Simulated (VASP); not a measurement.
# ZnAgH3 (Pm-3m) in VASP: single point with PBEsol

Aim: the single point of ZnAgH3 with PBEsol.

Program: VASP 6.6.1. These are calculated values, not measurements. Logs are shortened: lines on timing, memory, paths and dates and some standing lists are left out, and cuts for length are marked.

## 1. The cell of the first run

It takes space group Pm-3m (No. 221, cubic). The conventional cell has a = 3.439 Å, b = 3.439 Å, c = 3.439 Å, α = 90.00°, β = 90.00°, γ = 90.00°. Within 3.2 Å of Ag (site symmetry m-3m) lie 12 H at 2.43 Å and 8 Zn at 2.98 Å. Within 2.3 Å of Zn (site symmetry m-3m) lie 6 H at 1.72 Å. Within 2.3 Å of H (site symmetry 4/mmm) lie 2 Zn at 1.72 Å.

## 2. Single point, PBEsol

Contents of INCAR:

```
PREC = Accurate
ENCUT = 520
EDIFF = 1E-6
ISMEAR = -1
SIGMA = 0.15
LREAL = F
LASPH = T
NELM = 80
ALGO = Normal
ISIF = 2
LWAVE = F
LCHARG = F
GGA = PS
NBANDS = 21
```

Contents of KPOINTS:

```
Automatic mesh
0
Gamma
  10 10 10
```

Contents of POSCAR:

```
ZnAgH3
1.0
    3.4391000000      0.0000000000      0.0000000000
    0.0000000000      3.4391000000      0.0000000000
    0.0000000000      0.0000000000      3.4391000000
Ag Zn H
1 1 3
Direct
    0.0000000000      0.0000000000      0.0000000000
    0.5000000000      0.5000000000      0.5000000000
    0.5000000000      0.5000000000      0.0000000000
    0.5000000000      0.0000000000      0.5000000000
    0.0000000000      0.5000000000      0.5000000000
```

Potentials or basis: VASP PAW PBE potentials, release 64 (Ag, Zn, H).

Command:

```sh
cat potpaw_PBE.64/Ag/POTCAR potpaw_PBE.64/Zn/POTCAR potpaw_PBE.64/H/POTCAR > POTCAR
mpirun -np 1 vasp_std > vasp.out
```

OUTCAR:

```text
PREC = Accurate
   ENCUT = 520
   EDIFF = 1E-6
   ISMEAR = -1
   LREAL = F
   LASPH = T
   NELM = 80
   ISIF = 2
   GGA = PS

 ion  position               nearest neighbor table
   1  0.000  0.000  0.000-   2 2.98   2 2.98   2 2.98   2 2.98   2 2.98   2 2.98   2 2.98   2 2.98

   2  0.500  0.500  0.500-   3 1.72   4 1.72   5 1.72   3 1.72   4 1.72   5 1.72   1 2.98   1 2.98
                             1 2.98   1 2.98   1 2.98   1 2.98   1 2.98   1 2.98
   3  0.500  0.500  0.000-   2 1.72   2 1.72
   4  0.500  0.000  0.500-   2 1.72   2 1.72
   5  0.000  0.500  0.500-   2 1.72   2 1.72

  LATTYP: Found a simple cubic cell.
 ALAT       =     3.4391000000

  Lattice vectors:

 A1 = (   3.4391000000,   0.0000000000,   0.0000000000)
 A2 = (   0.0000000000,   3.4391000000,   0.0000000000)
 A3 = (   0.0000000000,   0.0000000000,   3.4391000000)

Analysis of symmetry for initial positions (statically):
=====================================================================
 Subroutine PRICEL returns:
 Original cell was already a primitive cell.

 Routine SETGRP: Setting up the symmetry group for a
 simple cubic supercell.

 Subroutine GETGRP returns: Found 48 space group operations
 (whereof 48 operations were pure point group operations)
 out of a pool of 48 trial point group operations.

The static configuration has the point symmetry O_h .

Analysis of symmetry for dynamics (positions and initial velocities):
=====================================================================
 Subroutine PRICEL returns:
 Original cell was already a primitive cell.

 Routine SETGRP: Setting up the symmetry group for a
 simple cubic supercell.

 Subroutine GETGRP returns: Found 48 space group operations
 (whereof 48 operations were pure point group operations)
 out of a pool of 48 trial point group operations.

The dynamic configuration has the point symmetry O_h .

 Subroutine INISYM returns: Found 48 space group operations
 (whereof 48 operations are pure point group operations),
 and found     1 'primitive' translations

----------------------------------------------------------------------------------------

                                     Primitive cell

  volume of cell :      40.6756

  direct lattice vectors                    reciprocal lattice vectors
     3.439100000  0.000000000  0.000000000     0.290773749  0.000000000  0.000000000
     0.000000000  3.439100000  0.000000000     0.000000000  0.290773749  0.000000000
     0.000000000  0.000000000  3.439100000     0.000000000  0.000000000  0.290773749

  length of vectors
     3.439100000  3.439100000  3.439100000     0.290773749  0.290773749  0.290773749

  position of ions in fractional coordinates (direct lattice)
     0.000000000  0.000000000  0.000000000
     0.500000000  0.500000000  0.500000000
     0.500000000  0.500000000  0.000000000
     0.500000000  0.000000000  0.500000000
     0.000000000  0.500000000  0.500000000

  ion indices of the primitive-cell ions
   primitive index   ion index
                 1           1
                 2           2
                 3           3
                 4           4
                 5           5

----------------------------------------------------------------------------------------

 KPOINTS: Automatic mesh

Automatic generation of k-mesh.
 Grid dimensions read from file:
 generate k-points for:   10   10   10

 Generating k-lattice:

  Cartesian coordinates                     Fractional coordinates (reciprocal lattice)
     0.029077375  0.000000000  0.000000000     0.100000000  0.000000000  0.000000000
     0.000000000  0.029077375  0.000000000     0.000000000  0.100000000  0.000000000
     0.000000000  0.000000000  0.029077375     0.000000000  0.000000000  0.100000000

  Length of vectors
     0.029077375  0.029077375  0.029077375

  Shift w.r.t. Gamma in fractional coordinates (k-lattice)
     0.000000000  0.000000000  0.000000000

 Subroutine IBZKPT returns following result:
 ===========================================

 Found     56 irreducible k-points:

 Following reciprocal coordinates:
            Coordinates               Weight
  0.000000  0.000000  0.000000      1.000000
  0.100000  0.000000  0.000000      6.000000
  0.200000  0.000000  0.000000      6.000000
  0.300000  0.000000  0.000000      6.000000
  0.400000  0.000000  0.000000      6.000000
  0.500000  0.000000  0.000000      3.000000
[... 16 lines left out ...]
  0.200000  0.100000  0.100000     24.000000
  0.300000  0.100000  0.100000     24.000000
 [... further k-points ...]
   k-points           NKPTS =     56   k-points in BZ     NKDIM =     56   number of bands    NBANDS=     21
   number of dos      NEDOS =    301   number of ions     NIONS =      5
   total plane-waves  NPLWV =  21952
   dimension x,y,z NGX =    28 NGY =   28 NGZ =   28
   dimension x,y,z NGXF=    56 NGYF=   56 NGZF=   56
   ions per type =               1   1   3
   NGX,Y,Z   is equivalent  to a cutoff of  13.54, 13.54, 13.54 a.u.
   NGXF,Y,Z  is equivalent  to a cutoff of  27.07, 27.07, 27.07 a.u.
 SYSTEM =  unknown system
   PREC   = accura    normal or accurate (medium, high low for compatibility)
   ISTART =      0    job   : 0-new  1-cont  2-samecut
   ICHARG =      2    charge: 1-file 2-atom 10-const
   ISPIN  =      1    spin polarized calculation?
   LNONCOLLINEAR =      F non collinear calculations
   LSORBIT =      F    spin-orbit coupling
   LASPH  =      T    aspherical Exc in radial PAW
   ENCUT  =  520.0 eV  38.22 Ry    6.18 a.u.   6.39  6.39  6.39*2*pi/ulx,y,z
   NELM   =     80;   NELMIN=  2; NELMDL= -5     # of ELM steps
   EDIFF  = 0.1E-05   stopping-criterion for ELM
   LREAL  =      F    real-space projection
   EDIFFG = 0.1E-04   stopping-criterion for IOM
   NSW    =      0    number of steps for IOM
   IBRION =     -1    ionic relax: 0-MD 1-quasi-New 2-CG
   NFREE  =      0    steps in history (QN), initial steepest desc. (CG)
   ISIF   =      2    stress and relaxation
   ISYM   =      2    0-nonsym 1-usesym 2-fastsym
   POTIM  = 0.5000    time-step for ionic-motion
   TEBEG  =    0.0;   TEEND  =   0.0 temperature during run
   PSTRESS=    0.0 pullay stress
   NELECT =      26.0000    total number of electrons
   NUPDOWN=      -1.0000    fix difference up-down
   EMIN   =  10.00;   EMAX   =-10.00  energy-range for DOS
   EFERMI =   0.00;   METHOD = LEGACY
   ISMEAR =    -1;   SIGMA  =   0.15  broadening in eV -4-tet -1-fermi 0-gaus
   EFERMI_NEDOS =   21; number of points for ismear=-14 and -15
   IALGO  =     38    algorithm
   IMIX   =      4    mixing-type and parameters
     AMIX     =   0.40;   BMIX     =  1.00
     AMIX_MAG =   1.60;   BMIX_MAG =  1.00
  volume/ion in A,a.u.               =       8.14        54.90
  Fermi-wavevector in a.u.,A,eV,Ry     =   1.410223  2.664935 27.058301  1.988729
  Thomas-Fermi vector in A             =   2.532199
   LORBIT       =      0    0 simple, 1 ext, 2 COOP (PROOUT), +10 PAW based schemes
   GGA     = PS    functional components
   LHFCALC =     F    Hartree Fock is set to
   AEXX    =    0.0000 exact exchange contribution
   IVDW    =     0    specifies the selected vdW correction
   LEPSILON=     F    determine dielectric tensor
   LRPA    =     F    only Hartree local field effects (RPA)
 non-spin polarized calculation
  energy-cutoff  :      520.00
  volume of cell :       40.68
 maximum number of plane-waves:      1112
 NGX is ok and might be reduce to    28
   NGX = 13   NGY = 13   NGZ = 13

 number of electron      25.9999997 magnetization

 Free energy of the ion-electron system (eV)
  ---------------------------------------------------
  ext. energy  EPLUGINS =         0.00000000
  ---------------------------------------------------
  free energy    TOTEN  =       -11.97534884 eV

  energy without entropy =      -11.91479427  energy(sigma->0) =      -11.94507156

 E-fermi :   5.6651     XC(G=0): -11.8042

 val. band max:        5.6572431370   @ k =   0.4000   0.4000   0.3000
 cond. band min:       5.6695250096   @ k =   0.1000   0.1000   0.0000
 fundamental gap:      0.0122818726
 Fermi energy:         5.6650652613

 k-point     1 :       0.0000    0.0000    0.0000
  band No.  band energies     occupation
      1      -6.4136      2.00000
      2      -3.6575      2.00000
      3      -3.6575      2.00000
      4      -2.3394      2.00000
      5      -2.3394      2.00000
      6      -2.3394      2.00000
[... 13 lines left out ...]
     20      20.1942      0.00000
     21      21.2578      0.00000

 k-point     2 :       0.1000    0.0000    0.0000
  band No.  band energies     occupation
      1      -6.2901      2.00000
      2      -3.6382      2.00000
      3      -3.6205      2.00000
      4      -2.3455      2.00000
      5      -2.3455      2.00000
      6      -2.3348      2.00000
[... 13 lines left out ...]
     20      19.6878      0.00000
     21      19.6878      0.00000

 k-point     3 :       0.2000    0.0000    0.0000
  band No.  band energies     occupation
      1      -5.9315      2.00000
      2      -3.5867      2.00000
      3      -3.5150      2.00000
      4      -2.3614      2.00000
      5      -2.3614      2.00000
      6      -2.3226      2.00000
[... 13 lines left out ...]
     20      17.9699      0.00000
     21      18.1562      0.00000
[... 457 lines left out ...]
 k-point    23 :       0.2000    0.1000    0.1000
  band No.  band energies     occupation
      1      -5.6930      2.00000
      2      -3.5288      2.00000
      3      -3.4644      2.00000
      4      -2.3792      2.00000
      5      -2.3777      2.00000
      6      -2.3336      2.00000
[... 13 lines left out ...]
     20      18.0392      0.00000
     21      20.1490      0.00000

 k-point    24 :       0.3000    0.1000    0.1000
  band No.  band energies     occupation
      1      -5.1620      2.00000
      2      -3.4721      2.00000
      3      -3.2837      2.00000
      4      -2.4040      2.00000
      5      -2.4004      2.00000
      6      -2.3322      2.00000
[... 13 lines left out ...]
     20      17.9136      0.00000
     21      19.0850      0.00000

 [... further k-points ...]

------------------------ aborting loop because EDIFF is reached ----------------------------------------

  FORCE on cell =-STRESS in cart. coord.  units (eV):
  Direction    XX          YY          ZZ          XY          YZ          ZX
  --------------------------------------------------------------------------------------
  -------------------------------------------------------------------------------------
  Total        3.3776928      3.3776928      3.3776928     -0.0000000     -0.0000000      0.0000000
  in kB      133.0443137    133.0443137    133.0443137     -0.0000000     -0.0000000      0.0000000
  external PRESSURE =     133.0443137 kB  Pullay stress =       0.0000000 kB

 VOLUME and BASIS-vectors are now :
 -----------------------------------------------------------------------------
  energy-cutoff  :      520.00
  volume of cell :       40.68
      direct lattice vectors                 reciprocal lattice vectors
     3.439100000  0.000000000  0.000000000     0.290773749  0.000000000  0.000000000
     0.000000000  3.439100000  0.000000000     0.000000000  0.290773749  0.000000000
     0.000000000  0.000000000  3.439100000     0.000000000  0.000000000  0.290773749

 POSITION                                       TOTAL-FORCE (eV/Angst)
 -----------------------------------------------------------------------------------
      0.00000      0.00000      0.00000         0.000000      0.000000      0.000000
      1.71955      1.71955      1.71955         0.000000      0.000000      0.000000
      1.71955      1.71955      0.00000         0.000000      0.000000      0.000000
      1.71955      0.00000      1.71955         0.000000      0.000000      0.000000
      0.00000      1.71955      1.71955         0.000000      0.000000      0.000000
 -----------------------------------------------------------------------------------
    total drift:                                0.000000      0.000000      0.000000

  FREE ENERGIE OF THE ION-ELECTRON SYSTEM (eV)
  ---------------------------------------------------
  free  energy   TOTEN  =       -11.9753488414 eV

  energy  without entropy=      -11.9147942708  energy(sigma->0) =      -11.94507156
```

Run time: 61 s. Hardware: 1 thread of Intel Xeon 8259CL, shared host; peak memory 0.19 GiB.

Results:

| Property | Result |
| --- | --- |
| Free energy | -11.9753 eV |
| Pressure | 13.3 GPa |
| Band gap on the k mesh | zero (bands 13 and 14 overlap by 2.56 eV) |

Levels at points of the mesh, in eV from the Fermi level:
```tsv
k point	band 11	band 12	band 13	band 14	band 15	band 16
(0.00, 0.00, 0.00)	-4.45	0.85	0.85	2.38	2.38	2.38
(0.50, 0.00, 0.00)	-4.48	-3.83	0.18	3.71	6.12	6.12
(0.50, 0.50, 0.00)	-4.68	-4.16	-2.39	-0.04	6.29	6.51
(0.50, 0.50, 0.50)	-1.92	-1.92	-1.92	-1.70	1.76	1.76
```

Caveat: the cell stands under pressure; the PAW data sets were made with another functional, which shifts forces and pressure a little.
